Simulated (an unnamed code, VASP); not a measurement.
# OsRu (Os-Ru stack, (111) layers) in two plane-wave programs

Wanted: the spread between two codes on one cell, functional and k mesh. The cell is taken from a series of runs on this material, whose earlier steps may have relaxed, scaled, displaced or heated it; both programs get it as it stands.

Calculated with the unnamed code; plane waves, with VASP 6.6.1 beside it; PBEsol.

**1. Starting point**

The cell holds 2 atoms: 1 Os and 1 Ru. Its edges and angles: a = 2.646 Å, b = 2.646 Å, c = 28.165 Å, α = 90.0°, β = 90.0°, γ = 120.0°. It derives from OsRu. Vacuum lies along c.

Coordinates:

```cif
data_structure
_symmetry_space_group_name_H-M 'P 1'
_symmetry_Int_Tables_number 1
_cell_length_a 2.6457
_cell_length_b 2.6457
_cell_length_c 28.1645
_cell_angle_alpha 90.000
_cell_angle_beta 90.000
_cell_angle_gamma 120.000
_cell_volume 170.73
loop_
_atom_site_label
_atom_site_type_symbol
_atom_site_fract_x
_atom_site_fract_y
_atom_site_fract_z
_atom_site_occupancy
Os1 Os 0.00000 0.00000 0.19796 1
Ru2 Ru 0.33333 0.66667 0.27008 1
```

**2. VASP: zone-centre phonons, PBEsol**

Second derivatives magnify differences that forces hide, and they need a tight electronic threshold.

Lines of VASP's logs that name or quote its potential files are left out.

The input, INCAR:

```
SYSTEM = OsRu
PREC = Accurate
ENCUT = 600
EDIFF = 1E-08
NELM = 120
ISMEAR = 1
SIGMA = 0.2
LREAL = .FALSE.
ALGO = Normal
GGA = PS
NBANDS = 17
LASPH = .TRUE.
LORBIT = 11
LWAVE = .FALSE.
LCHARG = .FALSE.
ISIF = 2
IBRION = 8
GGA_COMPAT = .FALSE.
NELMDL = -8
KPAR = 2
```

The input, POSCAR:

```
OsRu
1.0
    2.6456690708      0.0000000000      0.0000000000
   -1.3228345354      2.2912166253      0.0000000000
    0.0000000000      0.0000000000     28.1645393932
Os Ru
1 1
Direct
    0.0000000000      0.0000000000      0.1979616443
    0.3333333333      0.6666666667      0.2700832903
```

The input, KPOINTS:

```
Automatic mesh
0
Gamma
8 8 1
0 0 0
```

Potentials, in the order of the species: Os and Ru_pv (PBE family, release 64).

The run is started by

```sh
mpirun -np 2 vasp_std
```

Numbers of over 12 decimals in the logs are rounded to 6 here.

What it wrote:

```text
[banner, memory and clock lines left out]
running    2 mpi-ranks, on    1 nodes
 distrk:  each k-point on    1 cores,    2 groups
 distr:  one band on    1 cores,    1 groups

 POSCAR found type information on POSCAR OsRu
 POSCAR found :  2 types and       2 ions
|                                                                             |
|               ----> ADVICE to this user running VASP <----                  |
|                                                                             |
|     You enforced a specific xc type in the INCAR file but a different       |
|     [... a line on the potential file left out ...]
|     I HOPE YOU KNOW WHAT YOU ARE DOING!                                     |
|                                                                             |

 LDA part: xc-table for (Slater+PW92), standard interpolation
 POSCAR, INCAR and KPOINTS ok, starting setup
 FFT: planning ... GRIDC
 FFT: planning ... GRID_SOFT
 FFT: planning ... GRID
 WAVECAR not read
 entering main loop
       N       E                     dE             d eps       ncg     rms          rms(c)
DAV:   1     0.136268212967E+03    0.13627E+03   -0.11820E+04   452   0.113E+03
DAV:   2    -0.162487079894E+02   -0.15252E+03   -0.14841E+03   433   0.293E+02
DAV:   3    -0.215831090779E+02   -0.53344E+01   -0.52566E+01   414   0.508E+01
DAV:   4    -0.216717403626E+02   -0.88631E-01   -0.88394E-01   459   0.682E+00
DAV:   5    -0.216740829914E+02   -0.23426E-02   -0.23425E-02   433   0.786E-01
DAV:   6    -0.216742163915E+02   -0.13340E-03   -0.13340E-03   495   0.125E-01
DAV:   7    -0.216742176377E+02   -0.12462E-05   -0.12457E-05   464   0.144E-02
DAV:   8    -0.216742176543E+02   -0.16692E-07   -0.16773E-07   446   0.123E-03    0.206E+01
DAV:   9    -0.205390082291E+02    0.11352E+01   -0.45987E+00   449   0.153E+01    0.840E+00
DAV:  10    -0.251695850666E+02   -0.46306E+01   -0.40285E+01   465   0.391E+01    0.166E+01
DAV:  11    -0.202102012811E+02    0.49594E+01   -0.17704E+01   405   0.251E+01    0.261E+00
DAV:  12    -0.201515203997E+02    0.58681E-01   -0.69208E-01   383   0.527E+00    0.941E-01
DAV:  13    -0.201430217745E+02    0.84986E-02   -0.36514E-02   437   0.123E+00    0.613E-01
DAV:  14    -0.201408408712E+02    0.21809E-02   -0.44188E-03   454   0.608E-01    0.282E-01
[...]
DAV:  25    -0.201408687133E+02   -0.15802E-05   -0.16520E-08   365   0.933E-04    0.954E-04
DAV:  26    -0.201408708714E+02   -0.21582E-05   -0.47681E-08   319   0.955E-04    0.159E-04
DAV:  27    -0.201408714275E+02   -0.55611E-06   -0.76189E-09   348   0.306E-04    0.151E-04
DAV:  28    -0.201408718313E+02   -0.40374E-06   -0.77118E-09   316   0.311E-04    0.852E-05
DAV:  29    -0.201408719447E+02   -0.11345E-06   -0.15187E-09   327   0.144E-04    0.897E-05
DAV:  30    -0.201408719602E+02   -0.15482E-07    0.38688E-11   317   0.600E-05    0.393E-05
DAV:  31    -0.201408719812E+02   -0.21000E-07   -0.62613E-11   272   0.611E-05    0.884E-06
DAV:  32    -0.201408719877E+02   -0.64811E-08    0.82160E-11   306   0.315E-05
   1 F= -.20140872E+02 E0= -.20139790E+02  d E =-.324741E-02
 Linear response reoptimize wavefunctions to high precision
DAV:   1    -0.201408719901E+02   -0.24634E-08    0.10627E-10   289   0.180E-05
DAV:   2    -0.201408719902E+02   -0.30923E-10    0.12250E-10   295   0.552E-06
 Linear response DOF=           4
 Linear response progress:
  Degree of freedom:   1/  4
       N       E                     dE             d eps       ncg     rms          rms(c)
RMM:   1    -0.190236712485E+00   -0.19024E+00   -0.11488E-01  2104   0.241E+00
RMM:   2    -0.187283046900E+00    0.29537E-02   -0.55592E-03  1620   0.557E-01    0.154E-01
RMM:   3    -0.185929776938E+00    0.13533E-02   -0.48490E-04  1674   0.126E-01    0.863E-02
RMM:   4    -0.185055713724E+00    0.87406E-03   -0.79973E-04  1791   0.157E-01    0.109E-02
RMM:   5    -0.185071399958E+00   -0.15686E-04   -0.11269E-05  1788   0.230E-02    0.130E-02
RMM:   6    -0.185065456261E+00    0.59437E-05   -0.25396E-06  1833   0.109E-02    0.580E-03
RMM:   7    -0.185049265769E+00    0.16190E-04   -0.60609E-07  1830   0.506E-03    0.114E-03
RMM:   8    -0.185044245207E+00    0.50206E-05   -0.86640E-08  2271   0.151E-03    0.446E-04
RMM:   9    -0.185042831608E+00    0.14136E-05   -0.37885E-08  2013   0.474E-04    0.234E-04
RMM:  10    -0.185042505109E+00    0.32650E-06   -0.74596E-08  2320   0.249E-04    0.844E-05
RMM:  11    -0.185042586589E+00   -0.81480E-07   -0.26237E-09  2330   0.948E-05    0.319E-05
RMM:  12    -0.185042687030E+00   -0.10044E-06    0.32462E-09  2375   0.366E-05    0.592E-06
RMM:  13    -0.185042715139E+00   -0.28110E-07   -0.12511E-09  2503   0.137E-05    0.572E-06
RMM:  14    -0.185042713056E+00    0.20829E-08   -0.27924E-10  2264   0.676E-06    0.173E-06
 first order change of Fermi-energy  -0.36121E-02
 force on displaced ion       1 direction 1 :  -4.716  -0.004   0.006
 Linear response progress:
  Degree of freedom:   2/  4
       N       E                     dE             d eps       ncg     rms          rms(c)
RMM:   1    -0.295972716888E+00   -0.29597E+00   -0.10037E-01   670   0.289E+00
RMM:   2    -0.292932471006E+00    0.30402E-02   -0.30416E-03   495   0.455E-01    0.377E-01
RMM:   3    -0.292457592084E+00    0.47488E-03   -0.60353E-04   493   0.174E-01    0.259E-01
RMM:   4    -0.296754388996E+00   -0.42968E-02   -0.30332E-03   624   0.357E-01    0.473E-01
RMM:   5    -0.292602012489E+00    0.41524E-02   -0.20104E-03   598   0.280E-01    0.621E-02
RMM:   6    -0.292555798426E+00    0.46214E-04   -0.35951E-05   505   0.470E-02    0.114E-02
RMM:   7    -0.292498242735E+00    0.57556E-04   -0.55762E-06   521   0.168E-02    0.393E-03
RMM:   8    -0.292489933402E+00    0.83093E-05   -0.26371E-07   567   0.360E-03    0.737E-04
RMM:   9    -0.292489486951E+00    0.44645E-06   -0.33751E-08   564   0.117E-03    0.375E-04
RMM:  10    -0.292489831642E+00   -0.34469E-06   -0.92949E-09   571   0.489E-04    0.163E-04
RMM:  11    -0.292490281234E+00   -0.44959E-06   -0.33410E-09   572   0.253E-04    0.895E-05
RMM:  12    -0.292491249669E+00   -0.96844E-06   -0.66065E-09   576   0.198E-04    0.462E-05
RMM:  13    -0.292491755823E+00   -0.50615E-06   -0.60858E-09   590   0.145E-04    0.222E-05
RMM:  14    -0.292492333595E+00   -0.57777E-06   -0.19217E-09   624   0.110E-04    0.132E-05
RMM:  15    -0.292492331807E+00    0.17883E-08   -0.43119E-09   613   0.397E-05    0.635E-06
 first order change of Fermi-energy   0.15294E+01
 force on displaced ion       1 direction 3 :  -0.000   0.000 -18.849
 Linear response progress:
  Degree of freedom:   3/  4
       N       E                     dE             d eps       ncg     rms          rms(c)
RMM:   1    -0.508383439457E+00   -0.50838E+00    0.29294E+00  1170   0.586E+01
RMM:   2    -0.610541121127E+00   -0.10216E+00   -0.13748E-01  1755   0.307E+00    0.157E-01
RMM:   3    -0.609249063760E+00    0.12921E-02   -0.25739E-03  1869   0.403E-01    0.713E-02
RMM:   4    -0.607887674834E+00    0.13614E-02   -0.76222E-04  2090   0.208E-01    0.305E-02
RMM:   5    -0.607729054951E+00    0.15862E-03   -0.65872E-05  2375   0.521E-02    0.205E-02
RMM:   6    -0.607591570721E+00    0.13748E-03   -0.91329E-05  2023   0.329E-02    0.342E-02
RMM:   7    -0.607514571977E+00    0.76999E-04   -0.12861E-04  1989   0.254E-02    0.468E-03
RMM:   8    -0.607526456491E+00   -0.11885E-04   -0.81595E-05  2369   0.965E-03    0.253E-03
RMM:   9    -0.607534332358E+00   -0.78759E-05   -0.57811E-05  2629   0.404E-03    0.150E-03
RMM:  10    -0.607540187825E+00   -0.58555E-05   -0.34020E-05  2568   0.179E-03    0.544E-04
RMM:  11    -0.607539931139E+00    0.25669E-06   -0.24757E-05  2699   0.102E-03    0.361E-04
RMM:  12    -0.607540020155E+00   -0.89016E-07   -0.15398E-05  2768   0.583E-04    0.290E-04
RMM:  13    -0.607540153352E+00   -0.13320E-06   -0.10686E-05  2415   0.384E-04    0.230E-04
RMM:  14    -0.607540610576E+00   -0.45722E-06   -0.74176E-06  2174   0.288E-04    0.331E-05
RMM:  15    -0.607540484640E+00    0.12594E-06   -0.51684E-06  2330   0.202E-04    0.430E-05
RMM:  16    -0.607540434434E+00    0.50206E-07   -0.27805E-06  2691   0.129E-04    0.185E-05
RMM:  17    -0.607540424498E+00    0.99356E-08   -0.18561E-06  2479   0.894E-05    0.128E-05
RMM:  18    -0.607540395550E+00    0.28948E-07   -0.11302E-06  2204   0.661E-05    0.111E-05
RMM:  19    -0.607540435154E+00   -0.39604E-07   -0.80554E-07  2108   0.525E-05    0.805E-06
RMM:  20    -0.607540435324E+00   -0.17051E-09   -0.53305E-07  2110   0.405E-05    0.498E-06
RMM:  21    -0.607540441633E+00   -0.63091E-08   -0.34966E-07  1950   0.330E-05    0.475E-06
RMM:  22    -0.607540446217E+00   -0.45835E-08   -0.20351E-07  1968   0.280E-05    0.444E-06
RMM:  23    -0.607540449889E+00   -0.36722E-08   -0.17622E-07  1858   0.247E-05    0.465E-06
 first order change of Fermi-energy   0.43281E-02
 force on displaced ion       2 direction 1 :  -4.728  -0.004   0.005
 Linear response progress:
  Degree of freedom:   4/  4
       N       E                     dE             d eps       ncg     rms          rms(c)
RMM:   1    -0.758960002858E+00   -0.75896E+00    0.37811E+00   343   0.601E+01
RMM:   2    -0.873459932181E+00   -0.11450E+00   -0.16973E-01   513   0.336E+00    0.416E-01
RMM:   3    -0.879301001289E+00   -0.58411E-02   -0.58259E-03   538   0.551E-01    0.611E-01
RMM:   4    -0.873459681997E+00    0.58413E-02   -0.46676E-03   533   0.459E-01    0.264E-01
RMM:   5    -0.872430403355E+00    0.10293E-02   -0.59620E-04   579   0.194E-01    0.395E-02
RMM:   6    -0.872350108090E+00    0.80295E-04   -0.11117E-04   666   0.608E-02    0.234E-02
RMM:   7    -0.872366018005E+00   -0.15910E-04   -0.19983E-05   629   0.260E-02    0.870E-03
RMM:   8    -0.872377111983E+00   -0.11094E-04   -0.54402E-06   666   0.100E-02    0.574E-03
RMM:   9    -0.872392878468E+00   -0.15766E-04   -0.27618E-06   635   0.508E-03    0.895E-04
RMM:  10    -0.872392375752E+00    0.50272E-06   -0.24482E-06   663   0.252E-03    0.587E-04
RMM:  11    -0.872397965488E+00   -0.55897E-05   -0.10468E-06   650   0.152E-03    0.229E-04
RMM:  12    -0.872401461886E+00   -0.34964E-05   -0.56384E-07   665   0.980E-04    0.289E-04
RMM:  13    -0.872402166784E+00   -0.70490E-06   -0.57623E-07   634   0.732E-04    0.599E-05
RMM:  14    -0.872403693109E+00   -0.15263E-05   -0.33108E-07   663   0.464E-04    0.338E-05
RMM:  15    -0.872404399233E+00   -0.70612E-06   -0.18109E-07   675   0.327E-04    0.467E-05
RMM:  16    -0.872404590780E+00   -0.19155E-06   -0.16998E-08   703   0.207E-04    0.129E-05
RMM:  17    -0.872404599250E+00   -0.84707E-08   -0.63735E-08   687   0.160E-04    0.745E-06
 first order change of Fermi-energy  -0.15298E+01
 force on displaced ion       2 direction 3 :   0.000  -0.000 -18.866
 Linear response finished
```

From OUTCAR (step 2):

```text
ion  position               nearest neighbor table
   1  0.000  0.000  0.198-   2 2.54   2 2.54   2 2.54
   2  0.333  0.667  0.270-   1 2.54   1 2.54   1 2.54

  LATTYP: Found a hexagonal cell.
 ALAT       =     2.6456690708
 C/A-ratio  =    10.6455261938

 Subroutine GETGRP returns: Found  6 space group operations
 (whereof  6 operations were pure point group operations)

The static configuration has the point symmetry C_3v.

 Found     10 irreducible k-points:

   k-points           NKPTS =     10   k-points in BZ     NKDIM =     10   number of bands    NBANDS=     17

   dimension x,y,z NGX =    24 NGY =   24 NGZ =  240
   dimension x,y,z NGXF=    48 NGYF=   48 NGZF=  480

   ENCUT  =  600.0 eV  44.10 Ry    6.64 a.u.   5.28  5.28 56.25*2*pi/ulx,y,z

   NELECT =      22.0000    total number of electrons

 k-points in reciprocal lattice and weights: Automatic mesh
   0.00000000  0.00000000  0.00000000       0.016
   0.12500000  0.00000000  0.00000000       0.094
   0.25000000  0.00000000  0.00000000       0.094
   0.37500000  0.00000000  0.00000000       0.094
   0.50000000  0.00000000  0.00000000       0.047
   0.12500000  0.12500000  0.00000000       0.094
   0.25000000  0.12500000  0.00000000       0.188
   0.37500000  0.12500000  0.00000000       0.188
   0.25000000  0.25000000  0.00000000       0.094
   0.37500000  0.25000000  0.00000000       0.094

 average (electrostatic) potential at core
       1 -54.8625       2 -82.3613

  Total       -0.3762545     -0.3762545      0.6553429      0.0000000      0.0000000     -0.0000000
  in kB       -3.5309204     -3.5309204      6.1499963      0.0000000      0.0000000     -0.0000000
  external PRESSURE =      -0.3039482 kB  Pullay stress =       0.0000000 kB

  energy-cutoff  :      600.00
  volume of cell :      170.73
      direct lattice vectors                 reciprocal lattice vectors
     2.645669071  0.000000000  0.000000000     0.377976222  0.218224674  0.000000000
    -1.322834535  2.291216625  0.000000000     0.000000000  0.436449347  0.000000000
     0.000000000  0.000000000 28.164539393     0.000000000  0.000000000  0.035505640

 POSITION                                       TOTAL-FORCE (eV/Angst)
 -----------------------------------------------------------------------------------
      0.00000      0.00000      5.57550         0.000000     -0.000000     -0.331539
     -0.00000      1.52748      7.60677        -0.000000      0.000000      0.331539
 -----------------------------------------------------------------------------------
    total drift:                                0.000000     -0.000000     -0.000475

 Eigenvectors and eigenvalues of the dynamical matrix
 ----------------------------------------------------

   1 f  =    8.357101 THz    52.509216 2PiTHz  278.762894 cm-1    34.562178 meV
             X         Y         Z           dx          dy          dz
      0.000000  0.000000  5.575499     0.000000    0.000000   -0.588887
     -0.000000  1.527478  7.606771     0.000000    0.000000    0.808215

   2 f  =    4.182301 THz    26.278169 2PiTHz  139.506529 cm-1    17.296597 meV
             X         Y         Z           dx          dy          dz
      0.000000  0.000000  5.575499    -0.588565    0.000000    0.000000
     -0.000000  1.527478  7.606771     0.808450    0.000000    0.000000

   3 f  =    4.182301 THz    26.278169 2PiTHz  139.506529 cm-1    17.296597 meV
             X         Y         Z           dx          dy          dz
      0.000000  0.000000  5.575499     0.000000    0.588565    0.000000
     -0.000000  1.527478  7.606771     0.000000   -0.808450    0.000000

   4 f/i=    0.001839 THz     0.011557 2PiTHz    0.061353 cm-1     0.007607 meV
             X         Y         Z           dx          dy          dz
      0.000000  0.000000  5.575499     0.000000   -0.000000    0.808215
     -0.000000  1.527478  7.606771     0.000000    0.000000    0.588887

   5 f/i=    0.002588 THz     0.016260 2PiTHz    0.086322 cm-1     0.010703 meV
             X         Y         Z           dx          dy          dz
      0.000000  0.000000  5.575499    -0.808450    0.000000    0.000000
     -0.000000  1.527478  7.606771    -0.588565    0.000000    0.000000

   6 f/i=    0.002588 THz     0.016260 2PiTHz    0.086322 cm-1     0.010703 meV
             X         Y         Z           dx          dy          dz
      0.000000  0.000000  5.575499     0.000000   -0.808450   -0.000000
     -0.000000  1.527478  7.606771     0.000000   -0.588565    0.000000

 ELASTIC MODULI CONTR FROM IONIC RELAXATION (kBar)
 Direction    XX          YY          ZZ          XY          YZ          ZX
 --------------------------------------------------------------------------------
 XX        -139.0565     -0.9864   -223.9953      0.0000     98.8727      0.0000
 YY          -0.9864   -139.0565   -223.9953      0.0000    -98.8727      0.0000
 ZZ        -223.9953   -223.9953   -716.5503      0.0000      0.0000      0.0000
 XY           0.0000      0.0000      0.0000    -69.0350      0.0000     95.5567
 YZ          98.8727    -98.8727      0.0000      0.0000   -141.6065      0.0000
 ZX           0.0000      0.0000      0.0000     95.5567      0.0000   -132.2672
 --------------------------------------------------------------------------------
```

[end of part 1 of 2]

[Lines on the potential files, build, host, timing and source positions are cut from VASP's logs without a mark.]

[Logs are printed without paths, hosts, clocks, repeated set-up lines and the standing remarks that a program may print on its own settings, such as how far it seeks lower states.]

[Hosts, paths, dates, database ids (printed as entryN), source tags and the programs' standing remarks are cut or masked in the printed files.]

[VASP runs that did not converge can be left out without a line of their own.]
